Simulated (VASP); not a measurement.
Here is the system:

```xyz
2
Lattice="2.4447 0.0000 0.0000 -1.2223 2.1171 0.0000 0.0000 0.0000 3.9658" Properties=species:S:1:pos:R:3 pbc="T T T"
Mn     0.0000     1.4114     0.9915
Mn     1.2223     0.7057     2.9744
```

Level of theory: PBEsol GGA, VASP's PBE PAW potentials (set 64) (plane waves; VASP 6.6.1). Run with 400 eV cut-off, 19×19×10 Γ-centred mesh, tetrahedra with Blöchl corrections, potentials Mn_pv.

The job: Mn (relaxed from the hcp structure, space group P6_3/mmc), 2 atoms, PBEsol without spin polarisation (no magnetic order tried), static run, 400 eV, 19×19×10 Γ-centred mesh. Roughly how much core time does it take on a busy server core?

About 70 core-seconds (one run on a shared machine, a rough figure). It had 240 irreducible k-points, 17 bands, up to 380 plane waves and 15 electronic steps.

The structure was generated: Mn was put into the hcp type (P6_3/mmc), which need not be its known phase. It was relaxed first, which changed the volume by -11 %.
